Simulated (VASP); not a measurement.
# TaW (Fm-3m) in VASP: further runs

Runs on TaW. Level: PBE. Tasks: single point, relaxation of cell and atoms.

Program: VASP 6.6.1. These are calculated values, not measurements. Logs are shortened: lines on timing, memory, paths and dates and some standing lists are left out, and cuts for length are marked.

### 1 The cell of the first run

It takes space group Fm-3m (No. 225, cubic). The conventional cell has a = 5.153 Å, b = 5.153 Å, c = 5.153 Å, α = 90.00°, β = 90.00°, γ = 90.00°. Within 3.4 Å of Ta (site symmetry m-3m) lie 6 W at 2.58 Å. W (site symmetry m-3m) has 6 Ta at 2.58 Å within 3.4 Å.

The cell was generated, and may not be a known phase.

### 2 Single point, PBE

The input, INCAR:

```
SYSTEM = TaW
PREC     = Accurate       ! precision mode
ENCUT    = 500            ! plane-wave cutoff, eV
EDIFF    = 1E-6           ! SCF threshold, eV
ISMEAR   = 0              ! smearing method
SIGMA    = 0.1            ! smearing width, eV
LREAL    = .False.        ! projectors in reciprocal space
LASPH    = .True.         ! aspherical terms in the spheres
NELM     = 120            ! most SCF steps
ALGO     = Normal         ! electronic algorithm
ISIF     = 2              ! what is computed and relaxed
LWAVE    = .False.        ! write WAVECAR
LCHARG   = .False.        ! write CHGCAR
GGA      = PE             ! functional
NBANDS   = 20             ! bands
GGA_COMPAT= .False.
```

The input, KPOINTS:

```
regular mesh
0
Gamma
  6 6 6
  0 0 0
```

The input, POSCAR:

```
TaW
1.0
    0.0000000000      2.5762985100      2.5762985100
    2.5762985100      0.0000000000      2.5762985100
    2.5762985100      2.5762985100      0.0000000000
Ta W
1 1
Direct
    0.0000000000      0.0000000000      0.0000000000
    0.5000000000      0.5000000000      0.5000000000
```

Potentials or basis: VASP PAW PBE potentials, release 64 (Ta_pv, W_sv).

The run is started by

```
cat potpaw_PBE.64/Ta_pv/POTCAR potpaw_PBE.64/W_sv/POTCAR > POTCAR
mpirun -np 1 vasp_std > vasp.out
```

OUTCAR:

```text
SYSTEM = TaW
   PREC = Accurate
   ENCUT = 500
   EDIFF = 1E-6
   ISMEAR = 0
   LREAL = .False.
   LASPH = .True.
   NELM = 120
   ISIF = 2
   GGA = PE

 ion  position               nearest neighbor table
   1  0.000  0.000  0.000-   2 2.58   2 2.58   2 2.58   2 2.58   2 2.58   2 2.58
   2  0.500  0.500  0.500-   1 2.58   1 2.58   1 2.58   1 2.58   1 2.58   1 2.58

  LATTYP: Found a face centered cubic cell.
 ALAT       =     5.1525970200

  Lattice vectors:

 A1 = (   0.0000000000,   2.5762985100,   2.5762985100)
 A2 = (   2.5762985100,   0.0000000000,   2.5762985100)
 A3 = (   2.5762985100,   2.5762985100,   0.0000000000)

Analysis of symmetry for initial positions (statically):
=====================================================================
 Subroutine PRICEL returns:
 Original cell was already a primitive cell.

 Routine SETGRP: Setting up the symmetry group for a
 face centered cubic supercell.

 Subroutine GETGRP returns: Found 48 space group operations
 (whereof 48 operations were pure point group operations)
 out of a pool of 48 trial point group operations.

The static configuration has the point symmetry O_h .

Analysis of symmetry for dynamics (positions and initial velocities):
=====================================================================
 Subroutine PRICEL returns:
 Original cell was already a primitive cell.

 Routine SETGRP: Setting up the symmetry group for a
 face centered cubic supercell.

 Subroutine GETGRP returns: Found 48 space group operations
 (whereof 48 operations were pure point group operations)
 out of a pool of 48 trial point group operations.

The dynamic configuration has the point symmetry O_h .

 Subroutine INISYM returns: Found 48 space group operations
 (whereof 48 operations are pure point group operations),
 and found     1 'primitive' translations

----------------------------------------------------------------------------------------

                                     Primitive cell

  volume of cell :      34.1994

  direct lattice vectors                    reciprocal lattice vectors
     0.000000000  2.576298510  2.576298510    -0.194076889  0.194076889  0.194076889
     2.576298510  0.000000000  2.576298510     0.194076889 -0.194076889  0.194076889
     2.576298510  2.576298510  0.000000000     0.194076889  0.194076889 -0.194076889

  length of vectors
     3.643436294  3.643436294  3.643436294     0.336151032  0.336151032  0.336151032

  position of ions in fractional coordinates (direct lattice)
     0.000000000  0.000000000  0.000000000
     0.500000000  0.500000000  0.500000000

  ion indices of the primitive-cell ions
   primitive index   ion index
                 1           1
                 2           2

----------------------------------------------------------------------------------------

 KPOINTS: regular mesh

Automatic generation of k-mesh.
 Grid dimensions read from file:
 generate k-points for:    6    6    6

 Generating k-lattice:

  Cartesian coordinates                     Fractional coordinates (reciprocal lattice)
    -0.032346148  0.032346148  0.032346148     0.166666667  0.000000000  0.000000000
     0.032346148 -0.032346148  0.032346148     0.000000000  0.166666667  0.000000000
     0.032346148  0.032346148 -0.032346148     0.000000000  0.000000000  0.166666667

  Length of vectors
     0.056025172  0.056025172  0.056025172

  Shift w.r.t. Gamma in fractional coordinates (k-lattice)
     0.000000000  0.000000000  0.000000000

 Subroutine IBZKPT returns following result:
 ===========================================

 Found     16 irreducible k-points:

 Following reciprocal coordinates:
            Coordinates               Weight
  0.000000  0.000000  0.000000      1.000000
  0.166667  0.000000  0.000000      8.000000
  0.333333  0.000000  0.000000      8.000000
  0.500000  0.000000  0.000000      4.000000
  0.166667  0.166667  0.000000      6.000000
  0.333333  0.166667  0.000000     24.000000
[... 8 lines left out ...]
 -0.333333  0.333333  0.166667     24.000000
 -0.333333  0.500000  0.166667     12.000000
   k-points           NKPTS =     16   k-points in BZ     NKDIM =     16   number of bands    NBANDS=     20
   number of dos      NEDOS =    301   number of ions     NIONS =      2
   total plane-waves  NPLWV =  21952
   dimension x,y,z NGX =    28 NGY =   28 NGZ =   28
   dimension x,y,z NGXF=    56 NGYF=   56 NGZF=   56
   ions per type =               1   1
   NGX,Y,Z   is equivalent  to a cutoff of  12.78, 12.78, 12.78 a.u.
   NGXF,Y,Z  is equivalent  to a cutoff of  25.55, 25.55, 25.55 a.u.
 SYSTEM =  TaW
   PREC   = accura    normal or accurate (medium, high low for compatibility)
   ISTART =      0    job   : 0-new  1-cont  2-samecut
   ICHARG =      2    charge: 1-file 2-atom 10-const
   ISPIN  =      1    spin polarized calculation?
   LNONCOLLINEAR =      F non collinear calculations
   LSORBIT =      F    spin-orbit coupling
   LASPH  =      T    aspherical Exc in radial PAW
   ENCUT  =  500.0 eV  36.75 Ry    6.06 a.u.   6.64  6.64  6.64*2*pi/ulx,y,z
   NELM   =    120;   NELMIN=  2; NELMDL= -5     # of ELM steps
   EDIFF  = 0.1E-05   stopping-criterion for ELM
   LREAL  =      F    real-space projection
   EDIFFG = 0.1E-04   stopping-criterion for IOM
   NSW    =      0    number of steps for IOM
   IBRION =     -1    ionic relax: 0-MD 1-quasi-New 2-CG
   NFREE  =      0    steps in history (QN), initial steepest desc. (CG)
   ISIF   =      2    stress and relaxation
   ISYM   =      2    0-nonsym 1-usesym 2-fastsym
   POTIM  = 0.5000    time-step for ionic-motion
   TEBEG  =    0.0;   TEEND  =   0.0 temperature during run
   PSTRESS=    0.0 pullay stress
   NELECT =      25.0000    total number of electrons
   NUPDOWN=      -1.0000    fix difference up-down
   EMIN   =  10.00;   EMAX   =-10.00  energy-range for DOS
   EFERMI =   0.00;   METHOD = LEGACY
   ISMEAR =     0;   SIGMA  =   0.10  broadening in eV -4-tet -1-fermi 0-gaus
   EFERMI_NEDOS =   21; number of points for ismear=-14 and -15
   IALGO  =     38    algorithm
   IMIX   =      4    mixing-type and parameters
     AMIX     =   0.40;   BMIX     =  1.00
     AMIX_MAG =   1.60;   BMIX_MAG =  1.00
  volume/ion in A,a.u.               =      17.10       115.39
  Fermi-wavevector in a.u.,A,eV,Ry     =   1.474740  2.786854 29.590721  2.174857
  Thomas-Fermi vector in A             =   2.589474
   LORBIT       =      0    0 simple, 1 ext, 2 COOP (PROOUT), +10 PAW based schemes
   GGA     = PE    functional components
   LHFCALC =     F    Hartree Fock is set to
   AEXX    =    0.0000 exact exchange contribution
   IVDW    =     0    specifies the selected vdW correction
   LEPSILON=     F    determine dielectric tensor
   LRPA    =     F    only Hartree local field effects (RPA)
 non-spin polarized calculation
 Gauss-broadening in eV      SIGMA  =   0.10
  energy-cutoff  :      500.00
  volume of cell :       34.20
 maximum number of plane-waves:       893
 NGX is ok and might be reduce to    28
   NGX = 13   NGY = 13   NGZ = 13

 number of electron      25.0000003 magnetization

 Free energy of the ion-electron system (eV)
  ---------------------------------------------------
  ext. energy  EPLUGINS =         0.00000000
  ---------------------------------------------------
  free energy    TOTEN  =       -21.97582708 eV

  energy without entropy =      -21.96365637  energy(sigma->0) =      -21.96974173

 E-fermi :   7.9930     XC(G=0): -12.9163

 val. band max:        7.9714616543   @ k =   0.5000   0.0000   0.0000
 cond. band min:       8.0380802585   @ k =  -0.3333   0.3333   0.1667
 fundamental gap:      0.0666186041
 Fermi energy:         7.9930207714

 k-point     1 :       0.0000    0.0000    0.0000
  band No.  band energies     occupation
      1     -65.3379      2.00000
      2     -29.7471      2.00000
      3     -29.7471      2.00000
      4     -29.7471      2.00000
      5     -25.6807      2.00000
      6     -25.6807      2.00000
[... 12 lines left out ...]
     19      17.9706      0.00000
     20      21.5426      0.00000

 k-point     2 :       0.1667    0.0000    0.0000
  band No.  band energies     occupation
      1     -65.3376      2.00000
      2     -29.7477      2.00000
      3     -29.7327      2.00000
      4     -29.7327      2.00000
      5     -25.7499      2.00000
      6     -25.7236      2.00000
[... 12 lines left out ...]
     19      16.7429      0.00000
     20      18.6831      0.00000

 k-point     3 :       0.3333    0.0000    0.0000
  band No.  band energies     occupation
      1     -65.3371      2.00000
      2     -29.7489      2.00000
      3     -29.7031      2.00000
      4     -29.7031      2.00000
      5     -25.8857      2.00000
      6     -25.8100      2.00000
[... 12 lines left out ...]
     19      14.0564      0.00000
     20      20.0070      0.00000

 k-point     4 :       0.5000    0.0000    0.0000
  band No.  band energies     occupation
      1     -65.3369      2.00000
      2     -29.7494      2.00000
      3     -29.6878      2.00000
      4     -29.6878      2.00000
      5     -25.9523      2.00000
      6     -25.8534      2.00000
[... 12 lines left out ...]
     19      11.4334      0.00000
     20      22.6088      0.00000

 k-point     5 :       0.1667    0.1667    0.0000
  band No.  band energies     occupation
      1     -65.3374      2.00000
      2     -29.7708      2.00000
      3     -29.7708      2.00000
      4     -29.6974      2.00000
      5     -25.8387      2.00000
      6     -25.6757      2.00000
[... 12 lines left out ...]
     19      17.8838      0.00000
     20      20.3095      0.00000

 k-point     6 :       0.3333    0.1667    0.0000
  band No.  band energies     occupation
      1     -65.3368      2.00000
      2     -29.7824      2.00000
      3     -29.7691      2.00000
      4     -29.7150      2.00000
      5     -25.8839      2.00000
      6     -25.7278      2.00000
[... 12 lines left out ...]
     19      16.5978      0.00000
     20      19.7035      0.00000

 k-point     7 :       0.5000    0.1667    0.0000
  band No.  band energies     occupation
      1     -65.3364      2.00000
      2     -29.7925      2.00000
      3     -29.7462      2.00000
      4     -29.7288      2.00000
      5     -25.8718      2.00000
      6     -25.8013      2.00000
[... 12 lines left out ...]
     19      12.7339      0.00000
     20      20.7673      0.00000
[... 93 lines left out ...]
 k-point    12 :      -0.3333    0.3333    0.0000
  band No.  band energies     occupation
      1     -65.3357      2.00000
      2     -29.9117      2.00000
      3     -29.7742      2.00000
      4     -29.7428      2.00000
      5     -25.8427      2.00000
      6     -25.7941      2.00000
[... 12 lines left out ...]
     19      14.2132      0.00000
     20      19.5721      0.00000

 k-point    13 :       0.5000    0.5000    0.0000
  band No.  band energies     occupation
      1     -65.3348      2.00000
      2     -29.9767      2.00000
      3     -29.8455      2.00000
      4     -29.8455      2.00000
      5     -25.6507      2.00000
      6     -25.6507      2.00000
[... 12 lines left out ...]
     19      14.9685      0.00000
     20      17.6415      0.00000

 k-point    14 :       0.5000    0.3333    0.1667
  band No.  band energies     occupation
      1     -65.3360      2.00000
      2     -29.8501      2.00000
      3     -29.8006      2.00000
      4     -29.7251      2.00000
      5     -25.8442      2.00000
      6     -25.7927      2.00000
[... 12 lines left out ...]
     19      16.2356      0.00000
     20      19.2393      0.00000

 k-point    15 :      -0.3333    0.3333    0.1667
  band No.  band energies     occupation
      1     -65.3357      2.00000
      2     -29.8679      2.00000
      3     -29.8573      2.00000
      4     -29.7033      2.00000
      5     -25.8830      2.00000
      6     -25.7040      2.00000
[... 12 lines left out ...]
     19      13.2083      0.00000
     20      19.4546      0.00000

 k-point    16 :      -0.3333    0.5000    0.1667
  band No.  band energies     occupation
      1     -65.3352      2.00000
      2     -29.9432      2.00000
      3     -29.8776      2.00000
      4     -29.7403      2.00000
      5     -25.8199      2.00000
      6     -25.6460      2.00000
[... 12 lines left out ...]
     19      13.8241      0.00000
     20      18.6397      0.00000

------------------------ aborting loop because EDIFF is reached ----------------------------------------

  FORCE on cell =-STRESS in cart. coord.  units (eV):
  Direction    XX          YY          ZZ          XY          YZ          ZX
  --------------------------------------------------------------------------------------
  -------------------------------------------------------------------------------------
  Total        6.2800198      6.2800198      6.2800198      0.0000000      0.0000000      0.0000000
  in kB      294.2070366    294.2070366    294.2070366      0.0000000      0.0000000      0.0000000
  external PRESSURE =     294.2070366 kB  Pullay stress =       0.0000000 kB

 VOLUME and BASIS-vectors are now :
 -----------------------------------------------------------------------------
  energy-cutoff  :      500.00
  volume of cell :       34.20
      direct lattice vectors                 reciprocal lattice vectors
     0.000000000  2.576298510  2.576298510    -0.194076889  0.194076889  0.194076889
     2.576298510  0.000000000  2.576298510     0.194076889 -0.194076889  0.194076889
     2.576298510  2.576298510  0.000000000     0.194076889  0.194076889 -0.194076889

 POSITION                                       TOTAL-FORCE (eV/Angst)
 -----------------------------------------------------------------------------------
      0.00000      0.00000      0.00000         0.000000     -0.000000     -0.000000
      2.57630      2.57630      2.57630        -0.000000      0.000000      0.000000
 -----------------------------------------------------------------------------------
    total drift:                                0.000000      0.000000      0.000000

  FREE ENERGIE OF THE ION-ELECTRON SYSTEM (eV)
  ---------------------------------------------------
  free  energy   TOTEN  =       -21.9758270793 eV

  energy  without entropy=      -21.9636563734  energy(sigma->0) =      -21.96974173
```

It took 25 s on 1 thread of Intel Xeon 8481C, shared host; peak memory 0.16 GiB.

Results:

* Free energy: -21.9758 eV
* Pressure: 29.4 GPa
* Band gap on the k mesh: zero (an odd number of electrons rules out a gap without spin polarisation)

Levels at points of the mesh, in eV from the Fermi level:
```csv
k point,band 9,band 10,band 11,band 12,band 13,band 14,band 15,band 16,band 17,band 18
"(0.00, 0.00, 0.00)",-3.93,-3.93,-3.62,-3.62,-3.62,6.52,6.52,6.52,7.45,9.98
"(0.50, 0.00, 0.00)",-3.66,-0.68,-0.68,-0.02,-0.02,1.24,1.24,2.35,2.42,2.42
"(0.50, 0.50, 0.00)",-4.53,-2.80,-2.17,-0.08,1.62,1.62,3.28,3.28,5.88,5.88
```

Caveat: the cell stands under pressure; spin-orbit coupling is left out, which moves the levels of the heavy elements.

(Part 1 of 2 ends here.)

The gap in the log of VASP goes by the Fermi energy; the results here count the filled bands.